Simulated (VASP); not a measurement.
Calculation: PBE GGA, VASP's PBE PAW potentials (set 64) (plane waves; VASP).

A VASP calculation is set up with these files.

POSCAR:
```
Ga32As31Se
1
   11.5222104212    -0.0000000000    -0.0000000000
   -0.0000000000    11.5222104212     0.0000000000
    0.0000000000     0.0000000000    11.5222104212
Ga As Se
32 31 1
Direct
  0.5000000000   0.0000000000   0.0000000000
  0.7500000000   0.2500000000   0.0000000000
  0.7500000000   0.0000000000   0.2500000000
  0.0000000000   0.0000000000   0.0000000000
  0.2500000000   0.2500000000   0.0000000000
  0.5000000000   0.5000000000   0.0000000000
  0.7500000000   0.7500000000   0.0000000000
  0.2500000000   0.0000000000   0.2500000000
  0.4978500000   0.2461890000   0.2537800000
  0.7490360000   0.4989270000   0.2513410000
  0.5000000000   0.0000000000   0.5000000000
  0.7523860000   0.2483360000   0.5042320000
  0.7500000000   0.0000000000   0.7500000000
  0.0000000000   0.5000000000   0.0000000000
  0.2500000000   0.7500000000   0.0000000000
  0.0000000000   0.2500000000   0.2500000000
  0.2500000000   0.5000000000   0.2500000000
  0.5000000000   0.7500000000   0.2500000000
  0.0000000000   0.0000000000   0.5000000000
  0.2500000000   0.2500000000   0.5000000000
  0.4995300000   0.4975620000   0.5034130000
  0.7500000000   0.7500000000   0.5000000000
  0.2500000000   0.0000000000   0.7500000000
  0.5000000000   0.2500000000   0.7500000000
  0.7500000000   0.5000000000   0.7500000000
  0.0000000000   0.7500000000   0.2500000000
  0.0000000000   0.5000000000   0.5000000000
  0.2500000000   0.7500000000   0.5000000000
  0.0000000000   0.2500000000   0.7500000000
  0.2500000000   0.5000000000   0.7500000000
  0.5000000000   0.7500000000   0.7500000000
  0.0000000000   0.7500000000   0.7500000000
  0.6250000000   0.1250000000   0.1250000000
  0.8750000000   0.3750000000   0.1250000000
  0.8750000000   0.1250000000   0.3750000000
  0.1250000000   0.1250000000   0.1250000000
  0.3750000000   0.3750000000   0.1250000000
  0.6250000000   0.6250000000   0.1250000000
  0.8750000000   0.8750000000   0.1250000000
  0.3750000000   0.1250000000   0.3750000000
  0.8750000000   0.6250000000   0.3750000000
  0.6250000000   0.1250000000   0.6250000000
  0.8750000000   0.3750000000   0.6250000000
  0.8750000000   0.1250000000   0.8750000000
  0.1250000000   0.6250000000   0.1250000000
  0.3750000000   0.8750000000   0.1250000000
  0.1250000000   0.3750000000   0.3750000000
  0.3750000000   0.6250000000   0.3750000000
  0.6250000000   0.8750000000   0.3750000000
  0.1250000000   0.1250000000   0.6250000000
  0.3750000000   0.3750000000   0.6250000000
  0.6250000000   0.6250000000   0.6250000000
  0.8750000000   0.8750000000   0.6250000000
  0.3750000000   0.1250000000   0.8750000000
  0.6250000000   0.3750000000   0.8750000000
  0.8750000000   0.6250000000   0.8750000000
  0.1250000000   0.8750000000   0.3750000000
  0.1250000000   0.6250000000   0.6250000000
  0.3750000000   0.8750000000   0.6250000000
  0.1250000000   0.3750000000   0.8750000000
  0.3750000000   0.6250000000   0.8750000000
  0.6250000000   0.8750000000   0.8750000000
  0.1250000000   0.8750000000   0.8750000000
  0.6254130000   0.3791350000   0.3785160000
```

INCAR:
```
! general
SYSTEM =Ga32As31Se
PREC   =Normal
ENCUT  =400
LREAL  =Auto
LASPH  =T   ! aspherical one-centre terms
ISYM   =0
NELECT =258.0

! electronic loop
EDIFF  =1E-5   ! SCF stop (eV)
NELM   =100   ! most electronic steps
NELMIN =4
ALGO   =Fast   ! Davidson, then RMM-DIIS
LMAXMIX=4   ! l cut-off of mixed one-centre charges

! smearing
ISMEAR =0   ! Gaussian
SIGMA  =0.05

! functional
GGA    =PE   ! PBE

! ions
IBRION =2
NSW    =60
ISIF   =2   ! forces and stress, cell fixed
EDIFFG =-0.03   ! ionic stop

! output
LWAVE  =T
LCHARG =F
```

File KPOINTS:
```
Automatic mesh
0
gamma
 1 1 1
```

POTCAR, in this order: Ga As Se (PBE.64 set). Program: vasp_gam.

The cell is charged, with a uniform compensating background. The supercell is sampled at Γ alone, which is coarse: total energies, pressure and levels can be off, energies of defects by several tenths of an eV.

Question: Predict the energy per atom (σ→0).

Answer: 
```yaml
energy per atom (σ→0): -4002 meV/atom
```

OSZICAR:
```
...
RMM:   4    -0.256106449248E+03    0.31592E-05   -0.94012E-05   308   0.189E-02
   9 F= -.25610645E+03 E0= -.25610645E+03  d E =-.152896E-02
       N       E                     dE             d eps       ncg     rms          rms(c)
DAV:   1    -0.256106500608E+03   -0.48201E-04   -0.12105E-02   376   0.195E-01    0.426E-02
RMM:   2    -0.256106557756E+03   -0.57148E-04   -0.75950E-04   324   0.476E-02    0.133E-02
RMM:   3    -0.256106570846E+03   -0.13090E-04   -0.13043E-04   302   0.202E-02    0.105E-02
RMM:   4    -0.256106571233E+03   -0.38714E-06   -0.14855E-05   202   0.746E-03
  10 F= -.25610657E+03 E0= -.25610657E+03  d E =-.165094E-02
```

The cell is a supercell with a defect, built from GaAs (zinc blende): Se_As, charge -1. The run is not spin-polarised, so no state with unpaired spins was tried.
